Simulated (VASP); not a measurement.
The system is Ag(110).

The cell holds 7 atoms: 7 Ag. Cell: a = 4.090 Å, b = 2.892 Å, c = 26.676 Å, α = 90.0°, β = 90.0°, γ = 90.0°. Vacuum lies along c.

```xyz
7
Lattice="4.0900 0.0000 0.0000 0.0000 2.8921 0.0000 0.0000 0.0000 26.6762" Properties=species:S:1:pos:R:3
Ag    0.0000    0.0000    9.0000
Ag    2.0450    1.4460   10.4460
Ag    0.0000    0.0000   11.8921
Ag    2.0450    1.4460   13.3381
Ag    0.0000    0.0000   14.7841
Ag    2.0450    1.4460   16.2302
Ag    0.0000    0.0000   17.6762
```

Computed with VASP 6.6.1: PBE; plane waves and PAW (Ag). Settings: PAW datasets (Ag), PAW release PBE 64, 12×18×1 k-mesh, ENCUT 300 eV, ISMEAR -1, SIGMA 0.1 eV. The cell in the plane was kept as given and was not relaxed here.

Means over bins of 0.067 eV.

**Question.** What does the calculation give for the density of states against energy?

An odd count of 77 valence electrons without spin polarisation leaves states at the Fermi level. The density of states (total) has its highest peak at -3.15 eV.

The density of states has structure finer than the step of the table below, so its rows give means over 0.5 eV, whole bins alone (the curve runs from -8.40 to 7.93 eV). Peaks (eV: height): total -3.15: 25.8; Ag s -5.98: 1.17, -1.21: 0.409, 4.71: 0.639, 7.26: 0.632; Ag p -4.37: 0.462, 2.22: 0.763, 6.32: 0.703, 7.13: 0.707; Ag d -3.15: 24.5.

Means over bins of 0.067 eV. Table of density of states by energy, zero at the Fermi level; means over each step; values in states/eV/cell:

```csv
energy (eV),total,Ag s,Ag p,Ag d
-8.0,0.00342,0.00181,1.3e-5,0
-7.5,0.165,0.0879,0.00336,0.00141
-7.0,0.501,0.248,0.0170,0.0244
-6.5,2.30,0.510,0.0620,1.13
-6.0,12.9,1.08,0.237,9.43
-5.5,16.8,0.722,0.348,13.3
-5.0,19.7,0.399,0.367,16.8
-4.5,23.7,0.377,0.440,20.8
-4.0,22.8,0.270,0.362,20.5
-3.5,23.8,0.184,0.222,22.2
-3.0,20.6,0.203,0.137,19.4
-2.5,3.52,0.292,0.138,2.65
-2.0,1.45,0.270,0.163,0.628
-1.5,1.64,0.329,0.225,0.574
-1.0,1.85,0.375,0.283,0.542
-0.5,1.81,0.356,0.332,0.460
0.0,1.99,0.340,0.444,0.421
0.5,2.04,0.332,0.463,0.384
1.0,2.38,0.360,0.571,0.421
1.5,2.36,0.352,0.581,0.359
2.0,2.49,0.306,0.690,0.363
2.5,2.53,0.278,0.683,0.339
3.0,2.02,0.199,0.579,0.285
3.5,1.93,0.206,0.532,0.281
4.0,2.39,0.355,0.480,0.336
4.5,3.81,0.589,0.508,0.415
5.0,4.22,0.603,0.578,0.440
5.5,4.05,0.512,0.565,0.410
6.0,4.39,0.472,0.624,0.399
6.5,4.65,0.489,0.631,0.390
7.0,5.09,0.550,0.630,0.441
7.5,5.07,0.590,0.596,0.434
```

Measured cost of this study's runs, whether or not they are used above (VASP, PBE, Ag, 7 atoms, k-mesh 12×18×1, cutoff 300 eV), all on 2 MPI ranks of AMD EPYC 9R45 (Zen 5), shared host:

| run | runs | wall time |
| --- | --- | --- |
| SCF, bands and DOS | 1 | 3.2 min |
| SCF | 3 | 1.9 min each |
| states at fixed density (altered settings) | 1 | 48 s |

Each time is that of one step. Some steps read the files of earlier runs, which need not all be listed here.

[Lines on the potential files, build, host, timing and source positions are cut from VASP's logs without a mark.]

[Logs are printed without paths, hosts, clocks, repeated set-up lines and the standing remarks that a program may print on its own settings, such as how far it seeks lower states.]

[Hosts, paths, dates, database ids (printed as entryN), source tags and the programs' standing remarks are cut or masked in the printed files.]

[Runs that stopped without an error message from VASP are left out.]

[In band tables of VASP the shares of atoms and orbitals are scaled to a sum of 1 inside the atoms' spheres.]
